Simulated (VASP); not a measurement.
A convergence study with VASP on CaS (rock salt): one setting is varied, all else stays as given below, so the limit is that of these other settings.

```yaml
crystal:
  lattice:
    - [0.00000, 2.84500, 2.84500]
    - [2.84500, 0.00000, 2.84500]
    - [2.84500, 2.84500, 0.00000]
  atoms:
    - { symbol: Ca, position: [0.00000, 0.00000, 0.00000] }
    - { symbol: S, position: [0.50000, 0.50000, 0.50000] }
```

Computed with PBE GGA, VASP's PBE PAW potentials (set 64) (plane waves; VASP). The tightest run used: 550 eV cut-off, 17×17×17 Γ-centred mesh, tetrahedra with Blöchl corrections, potentials Ca_sv S.

Gaps are read on the run's mesh, which can miss a band edge.

| setting | E (eV/atom) | pressure (GPa) | gap on the mesh (eV) | irreducible k-points |
|---|---|---|---|---|
| 3×3×3 mesh | -5.1486 | 1.32 | 2.666 | 4 |
| 4×4×4 mesh | -5.1762 | 0.95 | 2.343 | 8 |
| 5×5×5 mesh | -5.1807 | 0.87 | 2.478 | 10 |

Task: These are the cheaper rows. Estimate the results at 17×17×17 mesh, and how far the last row shown lies from them.

Result: 
| quantity | tightest run | last row shown is off by |
|---|---|---|
| E (eV/atom) | -5.1818 | 0.0012 |
| pressure (GPa) | 0.84 | 0.03 |
| gap on the mesh (eV) | 2.363 | 0.116 |

The compound is CaS in the rock salt structure. The cell was not relaxed at this level.
